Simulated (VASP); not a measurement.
# PtS₂, relaxation of the cell: which settings are enough?

PtS₂, P-3m1 (no. 164), 3 atoms in the cell. OptB88-vdW; PAW potentials Pt, S (PBE set). VASP 6.6.1. The cell is changed on purpose: volume scaled by 1.1.

Wanted: cell volume within 0.2 %; lattice lengths within 0.1 %; shortest distances from each atom, periodic images included within 0.005 Å.

What the run is for: cell; Accuracy asked: standard.

The series start from Plane-wave cutoff (eV): 390; k-point mesh: 6 × 6 × 4; Relaxation passes: 2; Ionic threshold (EDIFFG): -0.005; Electronic threshold (eV): 1e-6; Precision mode (PREC): Accurate; Relaxation algorithm: IBRION=2 POTIM=0.5. Each series keeps the choices made before it, and each single choice may use up half of a tolerance. Times cover all steps of a run.

## Plane-wave cutoff (eV)

| Plane-wave cutoff (eV) | Cell volume (Å³) | Lattice lengths, largest deviation against the largest value | Shortest distances from each atom, periodic images included, largest deviation (Å) | Time (s) |
|---|---|---|---|---|
| 260 | 55.26 | 2.9 % | 0.0044 | 188 |
| 300 | 56.16 | 1.4 % | 0.0027 | 299 |
| 340 | 56.5 | 0.85 % | 0.0020 | 366 |
| 390 | 56.79 | 0.36 % | 0.0010 | 414 |
| 460 | 56.77 | 0.42 % | 0.0010 | 423 |
| 550 | 56.89 | 0.15 % | 0.0002 | 628 |
| 690 (reference) | 56.99 | 0 % | 0.0000 | 1032 |

Chosen: 690; the next looser run is off by more than half of the tolerance, so convergence isn't shown beyond this value.

## k-point mesh

| k-point mesh | Cell volume (Å³) | Lattice lengths, largest deviation against the largest value | Shortest distances from each atom, periodic images included, largest deviation (Å) | Time (s) |
|---|---|---|---|---|
| 3 × 3 × 2 | 57.88 | 2.1 % | 0.0091 | 668 |
| 4 × 4 × 3 | 55.59 | 3.2 % | 0.0200 | 814 |
| 5 × 5 × 3 | 56.47 | 0.96 % | 0.0048 | 1210 |
| 6 × 6 × 4 | 56.99 | 0.3 % | 0.0011 | 1032 |
| 7 × 7 × 5 | 56.73 | 0.27 % | 0.0003 | 966 |
| 9 × 9 × 6 (reference) | 56.85 | 0 % | 0.0000 | 1289 |

Chosen: 9 × 9 × 6; the next looser run is off by more than half of the tolerance, so convergence isn't shown beyond this value.

## Relaxation passes

| Relaxation passes | Cell volume (Å³) | Lattice lengths, largest deviation against the largest value | Shortest distances from each atom, periodic images included, largest deviation (Å) | Time (s) |
|---|---|---|---|---|
| 1 | 56.85 | 0 % | 0.0000 | 1132 |
| 2 | 56.85 | 0 % | 0.0000 | 1289 |
| 3 (reference) | 56.85 | 0 % | 0.0000 | 1194 |

Chosen: 1, the loosest value from which every tighter one stays within half of the tolerance.

## Ionic threshold (EDIFFG)

| Ionic threshold (EDIFFG) | Cell volume (Å³) | Lattice lengths, largest deviation against the largest value | Shortest distances from each atom, periodic images included, largest deviation (Å) | Time (s) |
|---|---|---|---|---|
| -0.05 | 56.73 | 0.35 % | 0.0026 | 748 |
| -0.02 | 56.73 | 0.35 % | 0.0026 | 775 |
| -0.01 | 56.73 | 0.32 % | 0.0018 | 843 |
| -0.005 | 56.85 | 0 % | 0.0000 | 1132 |
| -0.002 (reference) | 56.85 | 0 % | 0.0000 | 974 |

Chosen: -0.005.

## All choices together

| Input | Cell volume (Å³) | Lattice lengths, largest deviation against the largest value | Shortest distances from each atom, periodic images included, largest deviation (Å) | Time (s) |
|---|---|---|---|---|
| the program's defaults (naive) | 54.81 | 3.9 % | 0.0251 | 37 |
| chosen settings | 56.85 | 0.014 % | 0.0003 | 1132 |
| reference settings throughout | 56.86 | 0 % | 0.0000 | 1210 |

The chosen settings stay within the tolerance of the reference run, but the reference itself isn't shown to be converged in: Plane-wave cutoff (eV), k-point mesh, Electronic threshold (eV).

Values of the reference run: Lattice lengths: 3.598, 3.598, 5.071 Å.

## The input

INCAR.step1:
```
SYSTEM = PtS2
  GGA = BO
  LUSE_VDW = .TRUE.
  AGGAC = 0.0
  PARAM1 = 0.1833333333
  PARAM2 = 0.22
  ISMEAR = 0
  SIGMA = 0.03
  LWAVE = .FALSE.
  LCHARG = .FALSE.
  NSW = 80
  PREC = Accurate
  LASPH = .TRUE.
  LREAL = .FALSE.
  ALGO = Normal
  EDIFF = 1E-6
  NELM = 120
  GGA_COMPAT = .FALSE.
  IBRION = 2
  ISIF = 3
  EDIFFG = -0.005
  NELMIN = 4
  ENCUT = 690
  EFERMI = MIDGAP
  KPAR = 2
  POTIM = 0.5
```

INCAR.step2, as INCAR.step1 but for:
```
- NSW = 80
- IBRION = 2
- ISIF = 3
- EDIFFG = -0.005
- NELMIN = 4
- POTIM = 0.5
+ ISIF = 2
```

KPOINTS:
```
Automatic mesh
0
Gamma
  9 9 6
  0 0 0
```

POSCAR.step1:
```
PtS2
1.0
    3.6575749051      0.0000000000      0.0000000000
   -1.8287874525      3.1675527841      0.0000000000
    0.0000000000      0.0000000000      5.2014530458
Pt S
1 2
Direct
    0.0000000000      0.0000000000      0.0000000000
    0.6666666667      0.3333333333      0.7730000000
    0.3333333333      0.6666666667      0.2270000000
```

Commands (each step's output is kept before the next begins):
```
cat potpaw_PBE.64/Pt/POTCAR potpaw_PBE.64/S/POTCAR > POTCAR
cp INCAR.step1 INCAR
cp POSCAR.step1 POSCAR
mpirun -np 2 vasp_std > vasp.out
cp CONTCAR POSCAR
cp INCAR.step2 INCAR
mpirun -np 2 vasp_std > vasp.out
```

The chosen input took VASP 6.6.1 1132 s on 2 cores (Intel Xeon 6975P-C (Granite Rapids)), a shared host.

## An input that fails: too few ionic steps

It ends without the result that was asked for.

Changes against the starting input:
```
(steps 1 and 2)
- NSW = 80
- NELM = 120
+ NSW = 2
+ NELM = 64
```
